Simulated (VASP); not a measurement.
# CaOsO3 (Pm-3m) in VASP: single point with r2SCAN

Aim: the single point of CaOsO3 with r2SCAN.

Everything below comes from runs of VASP 6.6.1. Logs are shortened: lines on timing, memory, paths and dates and some standing lists are left out, and cuts for length are marked.

## Step 1: Starting point

Symmetry: Pm-3m, No. 221, cubic system. The conventional cell has a = 3.982 Å, b = 3.982 Å, c = 3.982 Å, α = 90.00°, β = 90.00°, γ = 90.00°. Os (site symmetry m-3m) has 6 O at 1.99 Å as nearest neighbours. Around O (site symmetry 4/mmm) lie 2 Os at 1.99 Å. Ca (site symmetry m-3m) is surrounded by 12 O at 2.82 Å.

The cell was built by a generator and needn't be a form met in nature.

## Step 2: Single point, r2SCAN, collinear spin, typed start

Contents of POSCAR:

```
CaOsO3
1.0
    3.9818281900      0.0000000000      0.0000000000
    0.0000000000      3.9818281900      0.0000000000
    0.0000000000      0.0000000000      3.9818281900
Os O Ca
1 3 1
Direct
    0.0000000000      0.0000000000      0.0000000000
    0.5000000000      0.0000000000      0.0000000000
    0.0000000000      0.5000000000      0.0000000000
    0.0000000000      0.0000000000      0.5000000000
    0.5000000000      0.5000000000      0.5000000000
```

Contents of INCAR.step1:

```
  PREC = Accurate
  ENCUT = 520
  ISMEAR = -1
  SIGMA = 0.1
  LREAL = F
  LASPH = T
  NELM = 150
  ISPIN = 2
  MAGMOM = 4 0 0 0 0
  LMAXMIX = 4
  NBANDS = 30
  GGA = PE
  ALGO = Normal
  EDIFF = 1E-4
  LWAVE = T
  LCHARG = F
```

Contents of INCAR.step2:

```
  PREC = Accurate
  ENCUT = 520
  EDIFF = 1E-6
  ISMEAR = -1
  SIGMA = 0.1
  LREAL = F
  LASPH = T
  NELM = 150
  ALGO = Normal
  ISIF = 2
  LWAVE = F
  LCHARG = F
  ISPIN = 2
  MAGMOM = 4 0 0 0 0
  LORBIT = 11
  LMAXMIX = 4
  METAGGA = R2SCAN
  LMIXTAU = T
  NBANDS = 30
  ISTART = 1
```

Contents of KPOINTS:

```
Automatic mesh
0
Gamma
  6 6 6
```

Potentials or basis: VASP PAW PBE potentials, release 64 (Os, O, Ca_sv).

Started as:

```
cat potpaw_PBE.64/Os/POTCAR potpaw_PBE.64/O/POTCAR potpaw_PBE.64/Ca_sv/POTCAR > POTCAR
cp INCAR.step1 INCAR
mpirun -np 1 vasp_std > vasp.out
cp INCAR.step2 INCAR
mpirun -np 1 vasp_std > vasp.out
```

OUTCAR:

```text
PREC = Accurate
   ENCUT = 520
   EDIFF = 1E-6
   ISMEAR = -1
   LREAL = F
   LASPH = T
   NELM = 150
   ISIF = 2
   ISPIN = 2
   LORBIT = 11
   METAGGA = R2SCAN
   ISTART = 1

 ion  position               nearest neighbor table
   1  0.000  0.000  0.000-   2 1.99   3 1.99   4 1.99   4 1.99   3 1.99   2 1.99
   2  0.500  0.000  0.000-   1 1.99   1 1.99
   3  0.000  0.500  0.000-   1 1.99   1 1.99
   4  0.000  0.000  0.500-   1 1.99   1 1.99
   5  0.500  0.500  0.500-

  LATTYP: Found a simple cubic cell.
 ALAT       =     3.9818281900

  Lattice vectors:

 A1 = (   3.9818281900,   0.0000000000,   0.0000000000)
 A2 = (   0.0000000000,   3.9818281900,   0.0000000000)
 A3 = (   0.0000000000,   0.0000000000,   3.9818281900)

Analysis of symmetry for initial positions (statically):
=====================================================================
 Subroutine PRICEL returns:
 Original cell was already a primitive cell.

 Routine SETGRP: Setting up the symmetry group for a
 simple cubic supercell.

 Subroutine GETGRP returns: Found 48 space group operations
 (whereof 48 operations were pure point group operations)
 out of a pool of 48 trial point group operations.

The static configuration has the point symmetry O_h .

Analysis of symmetry for dynamics (positions and initial velocities):
=====================================================================
 Subroutine PRICEL returns:
 Original cell was already a primitive cell.

 Routine SETGRP: Setting up the symmetry group for a
 simple cubic supercell.

 Subroutine GETGRP returns: Found 48 space group operations
 (whereof 48 operations were pure point group operations)
 out of a pool of 48 trial point group operations.

The dynamic configuration has the point symmetry O_h .

Analysis of structural, dynamic, and magnetic symmetry:
=====================================================================
 Subroutine PRICEL returns:
 Original cell was already a primitive cell.

 Routine SETGRP: Setting up the symmetry group for a
 simple cubic supercell.

 Subroutine GETGRP returns: Found 48 space group operations
 (whereof 48 operations were pure point group operations)
 out of a pool of 48 trial point group operations.

The overall configuration has the point symmetry O_h .

 Subroutine INISYM returns: Found 48 space group operations
 (whereof 48 operations are pure point group operations),
 and found     1 'primitive' translations

----------------------------------------------------------------------------------------

                                     Primitive cell

  volume of cell :      63.1317

  direct lattice vectors                    reciprocal lattice vectors
     3.981828190  0.000000000  0.000000000     0.251140921  0.000000000  0.000000000
     0.000000000  3.981828190  0.000000000     0.000000000  0.251140921  0.000000000
     0.000000000  0.000000000  3.981828190     0.000000000  0.000000000  0.251140921

  length of vectors
     3.981828190  3.981828190  3.981828190     0.251140921  0.251140921  0.251140921

  position of ions in fractional coordinates (direct lattice)
     0.000000000  0.000000000  0.000000000
     0.500000000  0.000000000  0.000000000
     0.000000000  0.500000000  0.000000000
     0.000000000  0.000000000  0.500000000
     0.500000000  0.500000000  0.500000000

  ion indices of the primitive-cell ions
   primitive index   ion index
                 1           1
                 2           2
                 3           3
                 4           4
                 5           5

----------------------------------------------------------------------------------------

 KPOINTS: Automatic mesh

Automatic generation of k-mesh.
 Grid dimensions read from file:
 generate k-points for:    6    6    6

 Generating k-lattice:

  Cartesian coordinates                     Fractional coordinates (reciprocal lattice)
     0.041856820  0.000000000  0.000000000     0.166666667  0.000000000  0.000000000
     0.000000000  0.041856820  0.000000000     0.000000000  0.166666667  0.000000000
     0.000000000  0.000000000  0.041856820     0.000000000  0.000000000  0.166666667

  Length of vectors
     0.041856820  0.041856820  0.041856820

  Shift w.r.t. Gamma in fractional coordinates (k-lattice)
     0.000000000  0.000000000  0.000000000

 Subroutine IBZKPT returns following result:
 ===========================================

 Found     20 irreducible k-points:

 Following reciprocal coordinates:
            Coordinates               Weight
  0.000000  0.000000  0.000000      1.000000
  0.166667  0.000000  0.000000      6.000000
  0.333333  0.000000  0.000000      6.000000
  0.500000  0.000000  0.000000      3.000000
  0.166667  0.166667  0.000000     12.000000
  0.333333  0.166667  0.000000     24.000000
[... 12 lines left out ...]
  0.500000  0.500000  0.333333      6.000000
  0.500000  0.500000  0.500000      1.000000
   k-points           NKPTS =     20   k-points in BZ     NKDIM =     20   number of bands    NBANDS=     30
   number of dos      NEDOS =    301   number of ions     NIONS =      5
   total plane-waves  NPLWV =  27000
   dimension x,y,z NGX =    30 NGY =   30 NGZ =   30
   dimension x,y,z NGXF=    60 NGYF=   60 NGZF=   60
   ions per type =               1   3   1
   NGX,Y,Z   is equivalent  to a cutoff of  12.53, 12.53, 12.53 a.u.
   NGXF,Y,Z  is equivalent  to a cutoff of  25.05, 25.05, 25.05 a.u.
 SYSTEM =  unknown system
   PREC   = accura    normal or accurate (medium, high low for compatibility)
   ISTART =      1    job   : 0-new  1-cont  2-samecut
   ICHARG =      0    charge: 1-file 2-atom 10-const
   ISPIN  =      2    spin polarized calculation?
   LNONCOLLINEAR =      F non collinear calculations
   LSORBIT =      F    spin-orbit coupling
   LASPH  =      T    aspherical Exc in radial PAW
   ENCUT  =  520.0 eV  38.22 Ry    6.18 a.u.   7.40  7.40  7.40*2*pi/ulx,y,z
   NELM   =    150;   NELMIN=  2; NELMDL=  0     # of ELM steps
   EDIFF  = 0.1E-05   stopping-criterion for ELM
   LREAL  =      F    real-space projection
   EDIFFG = 0.1E-04   stopping-criterion for IOM
   NSW    =      0    number of steps for IOM
   IBRION =     -1    ionic relax: 0-MD 1-quasi-New 2-CG
   NFREE  =      0    steps in history (QN), initial steepest desc. (CG)
   ISIF   =      2    stress and relaxation
   ISYM   =      2    0-nonsym 1-usesym 2-fastsym
   POTIM  = 0.5000    time-step for ionic-motion
   TEBEG  =    0.0;   TEEND  =   0.0 temperature during run
   PSTRESS=    0.0 pullay stress
   NELECT =      36.0000    total number of electrons
   NUPDOWN=      -1.0000    fix difference up-down
   EMIN   =  10.00;   EMAX   =-10.00  energy-range for DOS
   EFERMI =   0.00;   METHOD = LEGACY
   ISMEAR =    -1;   SIGMA  =   0.10  broadening in eV -4-tet -1-fermi 0-gaus
   EFERMI_NEDOS =   21; number of points for ismear=-14 and -15
   IALGO  =     38    algorithm
   IMIX   =      4    mixing-type and parameters
     AMIX     =   0.40;   BMIX     =  1.00
     AMIX_MAG =   1.60;   BMIX_MAG =  1.00
  volume/ion in A,a.u.               =      12.63        85.21
  Fermi-wavevector in a.u.,A,eV,Ry     =   1.357562  2.565421 25.075208  1.842976
  Thomas-Fermi vector in A             =   2.484470
   LORBIT       =     11    0 simple, 1 ext, 2 COOP (PROOUT), +10 PAW based schemes
   METAGGA = R2SCAN    functional components
   LHFCALC =     F    Hartree Fock is set to
   AEXX    =    0.0000 exact exchange contribution
   IVDW    =     0    specifies the selected vdW correction
   LEPSILON=     F    determine dielectric tensor
   LRPA    =     F    only Hartree local field effects (RPA)
 spin polarized calculation
  energy-cutoff  :      520.00
  volume of cell :       63.13
 maximum number of plane-waves:      1743
 NGX is ok and might be reduce to    30
   NGX = 15   NGY = 15   NGZ = 15

 number of electron      35.9999977 magnetization       0.0233143

 number of electron      35.9999977 magnetization      -0.0001389

 Free energy of the ion-electron system (eV)
  ---------------------------------------------------
  ext. energy  EPLUGINS =         0.00000000
  ---------------------------------------------------
  free energy    TOTEN  =       -86.60836418 eV

  energy without entropy =      -86.49308595  energy(sigma->0) =      -86.55072506

 E-fermi :   5.5494     XC(G=0): -11.7128

 val. band max:        5.2285565932   @ k =   0.3333   0.3333   0.1667
 cond. band min:       5.5506775101   @ k =   0.3333   0.3333   0.0000
 fundamental gap:      0.3221209169
 Fermi energy:         5.5493509715

 spin component 1

 k-point     1 :       0.0000    0.0000    0.0000
  band No.  band energies     occupation
      1     -38.1051      1.00000
      2     -18.1726      1.00000
      3     -18.1726      1.00000
      4     -18.1726      1.00000
      5     -16.0761      1.00000
      6     -15.0828      1.00000
[... 22 lines left out ...]
     29      18.5429      0.00000
     30      18.5429      0.00000

 k-point     2 :       0.1667    0.0000    0.0000
  band No.  band energies     occupation
      1     -38.1041      1.00000
      2     -18.2258      1.00000
      3     -18.1707      1.00000
      4     -18.1707      1.00000
      5     -15.9313      1.00000
      6     -15.0762      1.00000
[... 22 lines left out ...]
     29      16.9658      0.00000
     30      18.4744      0.00000

 k-point     3 :       0.3333    0.0000    0.0000
  band No.  band energies     occupation
      1     -38.1021      1.00000
      2     -18.3236      1.00000
      3     -18.1668      1.00000
      4     -18.1668      1.00000
      5     -15.6549      1.00000
      6     -15.0637      1.00000
[... 527 lines left out ...]
      6     -14.5804      1.00000
[... 22 lines left out ...]
     29      15.2730      0.00000
     30      16.3257      0.00000

 k-point    20 :       0.5000    0.5000    0.5000
  band No.  band energies     occupation
      1     -38.0939      1.00000
      2     -18.2251      1.00000
      3     -18.2251      1.00000
      4     -18.2251      1.00000
      5     -14.5983      1.00000
      6     -14.5983      1.00000
[... 22 lines left out ...]
     29      16.0651      0.00000
     30      16.0651      0.00000
 Fermi energy:         5.5493509715

 spin component 2

 k-point     1 :       0.0000    0.0000    0.0000
  band No.  band energies     occupation
      1     -38.1051      1.00000
      2     -18.1726      1.00000
      3     -18.1726      1.00000
      4     -18.1726      1.00000
      5     -16.0762      1.00000
      6     -15.0828      1.00000
[... 22 lines left out ...]
     29      18.5429      0.00000
     30      18.5429      0.00000

 k-point     2 :       0.1667    0.0000    0.0000
  band No.  band energies     occupation
      1     -38.1041      1.00000
      2     -18.2258      1.00000
      3     -18.1707      1.00000
      4     -18.1707      1.00000
      5     -15.9314      1.00000
      6     -15.0762      1.00000
[... 22 lines left out ...]
     29      16.9658      0.00000
     30      18.4744      0.00000

 k-point     3 :       0.3333    0.0000    0.0000
  band No.  band energies     occupation
      1     -38.1021      1.00000
      2     -18.3236      1.00000
      3     -18.1668      1.00000
      4     -18.1668      1.00000
      5     -15.6549      1.00000
      6     -15.0637      1.00000
[... 550 lines left out ...]
     29      15.2730      0.00000
     30      16.3257      0.00000

 k-point    20 :       0.5000    0.5000    0.5000
  band No.  band energies     occupation
      1     -38.0939      1.00000
      2     -18.2251      1.00000
      3     -18.2251      1.00000
      4     -18.2251      1.00000
      5     -14.5983      1.00000
      6     -14.5983      1.00000
[... 22 lines left out ...]
     29      16.0651      0.00000
     30      16.0651      0.00000

------------------------ aborting loop because EDIFF is reached ----------------------------------------

  FORCE on cell =-STRESS in cart. coord.  units (eV):
  Direction    XX          YY          ZZ          XY          YZ          ZX
  --------------------------------------------------------------------------------------
  -------------------------------------------------------------------------------------
  Total       -3.3650019     -3.3650019     -3.3650019      0.0000000      0.0000000     -0.0000000
  in kB      -85.3981275    -85.3981275    -85.3981275      0.0000000      0.0000000     -0.0000000
  external PRESSURE =     -85.3981275 kB  Pullay stress =       0.0000000 kB

 VOLUME and BASIS-vectors are now :
 -----------------------------------------------------------------------------
  energy-cutoff  :      520.00
  volume of cell :       63.13
      direct lattice vectors                 reciprocal lattice vectors
     3.981828190  0.000000000  0.000000000     0.251140921  0.000000000  0.000000000
     0.000000000  3.981828190  0.000000000     0.000000000  0.251140921  0.000000000
     0.000000000  0.000000000  3.981828190     0.000000000  0.000000000  0.251140921

 POSITION                                       TOTAL-FORCE (eV/Angst)
 -----------------------------------------------------------------------------------
      0.00000      0.00000      0.00000         0.000000      0.000000      0.000000
      1.99091      0.00000      0.00000         0.000000      0.000000      0.000000
      0.00000      1.99091      0.00000         0.000000      0.000000      0.000000
      0.00000      0.00000      1.99091         0.000000      0.000000      0.000000
      1.99091      1.99091      1.99091         0.000000      0.000000      0.000000
 -----------------------------------------------------------------------------------
    total drift:                                0.000000     -0.000000      0.000000

  FREE ENERGIE OF THE ION-ELECTRON SYSTEM (eV)
  ---------------------------------------------------
  free  energy   TOTEN  =       -86.6083641830 eV

  energy  without entropy=      -86.4930859451  energy(sigma->0) =      -86.55072506

 total charge

# of ion       s       p       d       tot
------------------------------------------
    1        0.532   0.791   5.944   7.266
    2        1.554   3.490   0.000   5.043
    3        1.554   3.490   0.000   5.043
    4        1.554   3.490   0.000   5.043
    5        2.004   5.836   0.151   7.991
--------------------------------------------------
tot          7.197  17.095   6.095  30.387

 magnetization (x)

# of ion       s       p       d       tot
------------------------------------------
    1       -0.000   0.000  -0.000  -0.000
    2       -0.000  -0.000   0.000  -0.000
    3       -0.000  -0.000   0.000  -0.000
    4       -0.000  -0.000   0.000  -0.000
    5        0.000   0.000  -0.000  -0.000
--------------------------------------------------
tot         -0.000  -0.000  -0.000  -0.000
```

It took 5 min on 1 thread of Intel Xeon 6975P-C, shared host; peak memory 0.24 GiB.

Results:

```
Free energy                                           : -86.6084 eV
Pressure                                              : -8.5 GPa
Band gap on the k mesh                                : none (metal or under the smearing width)
Net moment                                            : 0.00 μB per cell
Valence electrons inside the program's atomic spheres : Os 7.27; O 5.04; Ca 7.99
```

Caveat: the PAW data sets were made with another functional, which shifts forces and pressure a little. The run has no spin-orbit coupling, so splittings on Os are missing.
